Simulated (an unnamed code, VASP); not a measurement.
# Cross-check of SnO2 between VASP and the unnamed code

Aim: how closely do two programs agree when they are given the same cell, functional and k mesh? The two relaxations start from unlike cells of this crystal (the structure described is the unnamed code's start), so only their ends are compared.

Calculated with the unnamed code; plane waves, with VASP 6.6.1 beside it; PBEsol.

## (1) Set-up

Symmetry: P4_2/mnm, No. 136, tetragonal system. The conventional cell has a = 4.806 Å, b = 4.806 Å, c = 3.095 Å, α = 90.00°, β = 90.00°, γ = 90.00°. Nearest to Sn lie 6 O at 2.04 to 2.07 Å. O has 3 Sn at 2.04 to 2.07 Å nearest. Farther neighbours and most contacts between anions are not listed.

Coordinates:

```xyz
12
Lattice="4.8058 0.0000 0.0000 0.0000 4.8058 0.0000 0.0000 0.0000 6.1900" Properties=species:S:1:pos:R:3 pbc="T T T"
Sn    0.0000    0.0000    0.0000
Sn    2.4029    2.4029    1.5475
Sn    0.0000    0.0000    3.0950
Sn    2.4029    2.4029    4.6425
O     1.4656    1.4656    0.0000
O     0.9373    3.8685    1.5475
O     3.3402    3.3402    0.0000
O     3.8685    0.9373    1.5475
O     1.4656    1.4656    3.0950
O     0.9373    3.8685    4.6425
O     3.3402    3.3402    3.0950
O     3.8685    0.9373    4.6425
```

## (2) VASP: relaxation of cell and atoms, PBEsol

The relaxed volume is the usual yardstick between codes: in a stiff, nearly cubic crystal its relative difference is about their pressure difference at one cell divided by the bulk modulus.

Lines of VASP's logs that name or quote its potential files are left out.

INCAR

```
SYSTEM = SnO2
PREC = Accurate
ENCUT = 600
EDIFF = 1E-07
NELM = 120
ISMEAR = -1
SIGMA = 0.02
LREAL = .FALSE.
ALGO = Normal
GGA = PS
NBANDS = 64
LORBIT = 11
LWAVE = .FALSE.
LCHARG = .FALSE.
ISIF = 3
IBRION = 2
NSW = 80
EDIFFG = -0.005
LASPH = .TRUE.
GGA_COMPAT = .FALSE.
NELMIN = 4
EFERMI = MIDGAP
KPAR = 2
```

POSCAR

```
SnO2
1.0
    4.7718873231      0.0000000000      0.0000000000
    0.0000000000      4.7718873231      0.0000000000
    0.0000000000      0.0000000000      6.4326550518
Sn O
4 8
Direct
    0.0000000000      0.0000000000      0.0000000000
    0.5000000000      0.5000000000      0.2500000000
    0.0000000000      0.0000000000      0.5000000000
    0.5000000000      0.5000000000      0.7500000000
    0.3062391981      0.3062391981      0.0000000000
    0.1937608019      0.8062391981      0.2500000000
    0.6937608019      0.6937608019      0.0000000000
    0.8062391981      0.1937608019      0.2500000000
    0.3062391981      0.3062391981      0.5000000000
    0.1937608019      0.8062391981      0.7500000000
    0.6937608019      0.6937608019      0.5000000000
    0.8062391981      0.1937608019      0.7500000000
```

KPOINTS

```
Automatic mesh
0
Gamma
6 6 4
0 0 0
```

Potentials, in the order of the species: Sn_d and O (PBE family, release 64).

On the command line:

```
$ mpirun -np 2 vasp_std
```

Numbers of over 12 decimals in the logs are rounded to 6 here.

Log:

```text
[banner, memory and clock lines left out]
running    2 mpi-ranks, on    1 nodes
 distrk:  each k-point on    1 cores,    2 groups
 distr:  one band on    1 cores,    1 groups

 POSCAR found type information on POSCAR SnO
 POSCAR found :  2 types and      12 ions
|                                                                             |
|               ----> ADVICE to this user running VASP <----                  |
|                                                                             |
|     You enforced a specific xc type in the INCAR file but a different       |
|     [... a line on the potential file left out ...]
|     I HOPE YOU KNOW WHAT YOU ARE DOING!                                     |
|                                                                             |

 LDA part: xc-table for (Slater+PW92), standard interpolation
 POSCAR, INCAR and KPOINTS ok, starting setup
 FFT: planning ... GRIDC
 FFT: planning ... GRID_SOFT
 FFT: planning ... GRID
 WAVECAR not read
 entering main loop
       N       E                     dE             d eps       ncg     rms          rms(c)
DAV:   1     0.168115670265E+04    0.16812E+04   -0.52162E+04  4456   0.278E+03
DAV:   2     0.294280590941E+03   -0.13869E+04   -0.13137E+04  3968   0.858E+02
DAV:   3    -0.582797501422E+02   -0.35256E+03   -0.34260E+03  4224   0.297E+02
DAV:   4    -0.893212163673E+02   -0.31041E+02   -0.30723E+02  4768   0.969E+01
DAV:   5    -0.902253980735E+02   -0.90418E+00   -0.90124E+00  4472   0.172E+01    0.208E+01
DAV:   6    -0.792759670004E+02    0.10949E+02   -0.36722E+01  6032   0.664E+01    0.802E+00
DAV:   7    -0.794705395968E+02   -0.19457E+00   -0.43412E+00  4320   0.848E+00    0.460E+00
DAV:   8    -0.793926945730E+02    0.77845E-01   -0.61180E-01  5472   0.524E+00    0.113E+00
DAV:   9    -0.793583201044E+02    0.34374E-01   -0.16474E-01  5760   0.426E+00    0.207E-01
DAV:  10    -0.793591893511E+02   -0.86925E-03   -0.12863E-02  5392   0.849E-01    0.791E-02
DAV:  11    -0.793593423291E+02   -0.15298E-03   -0.91262E-04  5544   0.238E-01    0.243E-02
DAV:  12    -0.793593528954E+02   -0.10566E-04   -0.78695E-05  4928   0.514E-02    0.210E-02
DAV:  13    -0.793593462887E+02    0.66067E-05   -0.28397E-05  5728   0.518E-02    0.340E-03
DAV:  14    -0.793593464789E+02   -0.19022E-06   -0.29794E-06  4264   0.834E-03    0.321E-03
DAV:  15    -0.793593467323E+02   -0.25346E-06   -0.13364E-07  2784   0.285E-03    0.100E-03
DAV:  16    -0.793593467989E+02   -0.66611E-07   -0.13570E-07  2568   0.188E-03
   1 F= -.79359347E+02 E0= -.79359347E+02  d E =-.793593E+02
 curvature:   0.00 expect dE= 0.000E+00 dE for cont linesearch  0.000E+00
 trial: gam= 0.00000 g(F)=  0.123E-05 g(S)=  0.288E-04 ort = 0.000E+00 (trialstep = 0.100E+01)
 search vector abs. value=  0.301E-04
 bond charge predicted
       N       E                     dE             d eps       ncg     rms          rms(c)
DAV:   1    -0.793595858478E+02   -0.23912E-03   -0.65951E-03  5224   0.888E-01    0.107E-01
DAV:   2    -0.793593847164E+02    0.20113E-03   -0.56968E-04  5432   0.198E-01    0.389E-02
DAV:   3    -0.793593441531E+02    0.40563E-04   -0.86969E-05  5544   0.142E-01    0.110E-02
DAV:   4    -0.793593409331E+02    0.32199E-05   -0.14446E-05  5576   0.590E-02    0.275E-03
DAV:   5    -0.793593417803E+02   -0.84711E-06   -0.51280E-06  4488   0.143E-02    0.114E-03
DAV:   6    -0.793593424632E+02   -0.68291E-06   -0.16879E-07  2856   0.314E-03    0.501E-04
DAV:   7    -0.793593425724E+02   -0.10923E-06   -0.62472E-08  2456   0.209E-03    0.311E-04
DAV:   8    -0.793593424916E+02    0.80838E-07   -0.24868E-08  2408   0.241E-03
   2 F= -.79359342E+02 E0= -.79359342E+02  d E =0.430739E-05
 trial-energy change:    0.000004  1 .order    0.000005   -0.000030    0.000041
 step:   0.4466(harm=  0.4240)  dis= 0.00003  next Energy=   -79.359354 (dE=-0.681E-05)
 bond charge predicted
       N       E                     dE             d eps       ncg     rms          rms(c)
DAV:   1    -0.793594299244E+02   -0.87352E-04   -0.20134E-03  5208   0.491E-01    0.593E-02
DAV:   2    -0.793593690968E+02    0.60828E-04   -0.17392E-04  5384   0.110E-01    0.215E-02
DAV:   3    -0.793593566366E+02    0.12460E-04   -0.26621E-05  5528   0.784E-02    0.610E-03
DAV:   4    -0.793593543626E+02    0.22740E-05   -0.44062E-06  5544   0.326E-02    0.152E-03
DAV:   5    -0.793593539886E+02    0.37398E-06   -0.15531E-06  4376   0.786E-03    0.628E-04
DAV:   6    -0.793593535050E+02    0.48353E-06   -0.49512E-08  2408   0.173E-03    0.273E-04
DAV:   7    -0.793593534482E+02    0.56800E-07   -0.20298E-08  2328   0.119E-03
   3 F= -.79359353E+02 E0= -.79359353E+02  d E =-.664930E-05
 curvature:  -0.21 expect dE=-0.419E-07 dE for cont linesearch -0.322E-07
 trial: gam= 0.00000 g(F)=  0.135E-08 g(S)=  0.197E-06 ort =-0.214E-05 (trialstep = 0.889E+00)
 search vector abs. value=  0.198E-06
 reached required accuracy - stopping structural energy minimisation
```

Parts of OUTCAR (step 2):

```text
ion  position               nearest neighbor table
   1  0.000  0.000  0.000-   5 2.07   7 2.07   6 2.07   8 2.07  10 2.07  12 2.07   3 3.22   3 3.22
                             4 3.74   2 3.74   2 3.74   4 3.74   2 3.74   4 3.74   2 3.74   4 3.74
   2  0.500  0.500  0.250-   6 2.07   8 2.07   7 2.07   5 2.07   9 2.07  11 2.07   4 3.22   4 3.22
                             1 3.74   3 3.74   1 3.74   3 3.74   1 3.74   3 3.74   1 3.74   3 3.74
   3  0.000  0.000  0.500-   9 2.07  11 2.07   6 2.07  10 2.07   8 2.07  12 2.07   1 3.22   1 3.22
                             4 3.74   2 3.74   2 3.74   4 3.74   2 3.74   4 3.74   2 3.74   4 3.74
   4  0.500  0.500  0.750-  10 2.07  12 2.07   9 2.07   5 2.07  11 2.07   7 2.07   2 3.22   2 3.22
                             3 3.74   1 3.74   1 3.74   3 3.74   1 3.74   3 3.74   1 3.74   3 3.74
   5  0.306  0.306  0.000-   1 2.07   2 2.07   4 2.07
   6  0.194  0.806  0.250-   2 2.07   1 2.07   3 2.07
   7  0.694  0.694  0.000-   1 2.07   2 2.07   4 2.07
   8  0.806  0.194  0.250-   2 2.07   1 2.07   3 2.07
   9  0.306  0.306  0.500-   3 2.07   2 2.07   4 2.07
  10  0.194  0.806  0.750-   4 2.07   3 2.07   1 2.07
  11  0.694  0.694  0.500-   3 2.07   2 2.07   4 2.07
  12  0.806  0.194  0.750-   4 2.07   3 2.07   1 2.07

  LATTYP: Found a simple tetragonal cell.
 ALAT       =     4.7718873231
 C/A-ratio  =     1.3480316311

 Subroutine GETGRP returns: Found 16 space group operations
 (whereof  8 operations were pure point group operations)

The static configuration has the point symmetry D_2h.
 The point group associated with its full space group is D_4h.

 Found     30 irreducible k-points:

   k-points           NKPTS =     30   k-points in BZ     NKDIM =     30   number of bands    NBANDS=     64

   dimension x,y,z NGX =    40 NGY =   40 NGZ =   54
   dimension x,y,z NGXF=    80 NGYF=   80 NGZF=  108

   ENCUT  =  600.0 eV  44.10 Ry    6.64 a.u.   9.53  9.53 12.85*2*pi/ulx,y,z

   NELECT =     104.0000    total number of electrons

 k-points in reciprocal lattice and weights: Automatic mesh
   0.00000000  0.00000000  0.00000000       0.007
   0.16666667  0.00000000  0.00000000       0.028
   0.33333333  0.00000000  0.00000000       0.028
   0.50000000  0.00000000  0.00000000       0.014
   0.16666667  0.16666667  0.00000000       0.028
   0.33333333  0.16666667  0.00000000       0.056
   0.50000000  0.16666667  0.00000000       0.028
   0.33333333  0.33333333  0.00000000       0.028
   0.50000000  0.33333333  0.00000000       0.028
[...]
0.50000000  0.33333333  0.50000000       0.028
   0.50000000  0.50000000  0.50000000       0.007

 average (electrostatic) potential at core
       1 -99.4595       2 -99.4595       3 -99.4595       4 -99.4595       5 -68.0998
       6 -68.0998       7 -68.0998       8 -68.0998       9 -68.0998      10 -68.0998
      11 -68.0998      12 -68.0998

 E-fermi :   6.1915

 k-point     1 :       0.0000    0.0000    0.0000
  band No.  band energies     occupation
    ...
     48       4.5052      2.00000
     49       4.5052      2.00000
     50       4.9729      2.00000
     51       4.9729      2.00000
     52       5.7486      2.00000
     53       6.6344      0.00000
     54      11.5709      0.00000
     55      11.5896      0.00000
     56      11.5896      0.00000
     57      11.7663      0.00000
    ...

 k-point     2 :       0.1667    0.0000    0.0000
  band No.  band energies     occupation
    ...
     48       4.5011      2.00000
     49       4.5342      2.00000
     50       4.5342      2.00000
     51       4.9908      2.00000
     52       5.6090      2.00000
     53       7.3654      0.00000
     54      11.3300      0.00000
     55      11.6384      0.00000
     56      11.6384      0.00000
     57      11.8897      0.00000
    ...

 k-point     3 :       0.3333    0.0000    0.0000
  band No.  band energies     occupation
    ...
     48       4.5262      2.00000
     49       4.7867      2.00000
     50       4.7867      2.00000
     51       5.0379      2.00000
     52       5.3091      2.00000
     53       8.6264      0.00000
     54      10.7904      0.00000
     55      11.7669      0.00000
     56      11.7669      0.00000
     57      12.2383      0.00000
    ...

  Total        0.0046030      0.0046030      0.0025594      0.0000000      0.0000000      0.0000000
  in kB        0.0503607      0.0503607      0.0280024      0.0000000      0.0000000      0.0000000
  external PRESSURE =       0.0429079 kB  Pullay stress =       0.0000000 kB

  energy-cutoff  :      600.00
  volume of cell :      146.44
      direct lattice vectors                 reciprocal lattice vectors
     4.771555078  0.000000000  0.000000000     0.209575282 -0.000000000  0.000000000
     0.000000000  4.771555078  0.000000000    -0.000000000  0.209575282  0.000000000
     0.000000000  0.000000000  6.431909474     0.000000000  0.000000000  0.155474825

 POSITION                                       TOTAL-FORCE (eV/Angst)
 -----------------------------------------------------------------------------------
      0.00000      0.00000      0.00000         0.000000      0.000000      0.000000
      2.38578      2.38578      1.60798         0.000000      0.000000      0.000000
      0.00000      0.00000      3.21595         0.000000      0.000000      0.000000
      2.38578      2.38578      4.82393         0.000000      0.000000      0.000000
      1.46126      1.46126      0.00000        -0.000042     -0.000042      0.000000
      0.92451      3.84704      1.60798         0.000042     -0.000042      0.000000
      3.31029      3.31029      0.00000         0.000042      0.000042      0.000000
      3.84704      0.92451      1.60798        -0.000042      0.000042     -0.000000
      1.46126      1.46126      3.21595        -0.000042     -0.000042     -0.000000
      0.92451      3.84704      4.82393         0.000042     -0.000042      0.000000
      3.31029      3.31029      3.21595         0.000042      0.000042     -0.000000
      3.84704      0.92451      4.82393        -0.000042      0.000042      0.000000
 -----------------------------------------------------------------------------------
    total drift:                                0.000000     -0.000000      0.000000

  FREE ENERGIE OF THE ION-ELECTRON SYSTEM (eV)
  ---------------------------------------------------
  free  energy   TOTEN  =       -79.3593534482 eV

  energy  without entropy=      -79.3593534482  energy(sigma->0) =      -79.35935345

 reached required accuracy - stopping structural energy minimisation

 total charge
# of ion       s       p       d       tot
------------------------------------------
    1        0.884   1.082  10.366  12.331
    2        0.884   1.082  10.366  12.331
    3        0.884   1.082  10.366  12.331
    4        0.884   1.082  10.366  12.331
    5        1.552   3.482   0.000   5.034
    6        1.552   3.482   0.000   5.034
    7        1.552   3.482   0.000   5.034
    8        1.552   3.482   0.000   5.034
    9        1.552   3.482   0.000   5.034
   10        1.552   3.482   0.000   5.034
   11        1.552   3.482   0.000   5.034
   12        1.552   3.482   0.000   5.034
--------------------------------------------------
tot         15.953  32.181  41.463  89.598

[... 3 further parts left out ...]
```

CONTCAR:

```
SnO2
   1.00000000000000
     4.7715550779512679    0.0000000000000000    0.0000000000000000
     0.0000000000000000    4.7715550779512679    0.0000000000000000
     0.0000000000000000    0.0000000000000000    6.4319094742810048
  Sn              O
     4     8
Direct
     0.0000000000000000    0.0000000000000000    0.0000000000000000
     0.5000000000000000    0.5000000000000000    0.2500000000000000
     0.0000000000000000    0.0000000000000000    0.5000000000000000
     0.5000000000000000    0.5000000000000000    0.7500000000000000
     0.3062448915704549    0.3062448915704549    0.0000000000000000
     0.1937551084295451    0.8062448915704549    0.2500000000000000
     0.6937551084295451    0.6937551084295451    0.0000000000000000
     0.8062448915704549    0.1937551084295451    0.2500000000000000
     0.3062448915704549    0.3062448915704549    0.5000000000000000
     0.1937551084295451    0.8062448915704549    0.7500000000000000
     0.6937551084295451    0.6937551084295451    0.5000000000000000
     0.8062448915704549    0.1937551084295451    0.7500000000000000
```

The run keeps the 16 symmetry operations of its start, so it cannot find a distortion of lower symmetry.

(Continued in part 2 of 2.)

[Lines on the potential files, build, host, timing and source positions are cut from VASP's logs without a mark.]

[Logs are printed without paths, hosts, clocks, repeated set-up lines and the standing remarks that a program may print on its own settings, such as how far it seeks lower states.]

[Hosts, paths, dates, database ids (printed as entryN), source tags and the programs' standing remarks are cut or masked in the printed files.]

[VASP runs that did not converge can be left out without a line of their own.]
